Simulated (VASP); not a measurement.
Calculation: PBE GGA, VASP's PBE PAW potentials (set 64) (plane waves; VASP).

Input for VASP

File POSCAR:
```
TiS2
3.4105630
  0.4999999330  -0.8660253972   0.0000000000
  0.4999999330   0.8660253972   0.0000000000
  0.0000000000   0.0000000000   1.8574160344
Ti S
1 2
Direct
  1.0000000000   1.0000000000   1.0000000000
  0.3333330000   0.6666670000   0.2244563930
  0.6666670000   0.3333330000   0.7755436070
```

File KPOINTS:
```
K-points
0
Gamma
12 12 6
0 0 0
```

### INCAR
```
SYSTEM = TiS2
PREC = Accurate; ENCUT = 520; LREAL = .FALSE.
LASPH = .TRUE.
EDIFF = 1E-7; NELM = 100; ALGO = Normal
LMAXMIX = 4
ISMEAR = -5
GGA = PE
ISIF = 2
LWAVE = .FALSE.; LCHARG = .TRUE.; LORBIT = 11
NEDOS = 601
LEFG = .TRUE.
```

POTCAR, in this order: Ti_sv S (PBE.64 set). Program: vasp_std.

Q: What will the output report for the number of irreducible k-points (NKPTS), largest plane-wave count, number of space-group operations, FFT grid (NGX, NGY, NGZ)?

A: 
```yaml
number of irreducible k-points (NKPTS): 100
largest_plane_wave_count: 1733
number_of_space_group_operations: 12
FFT grid (NGX, NGY, NGZ): 28 × 28 × 48
```

The compound is TiS2 in the 1T layered structure. It was relaxed first, which changed the volume by +11 %.
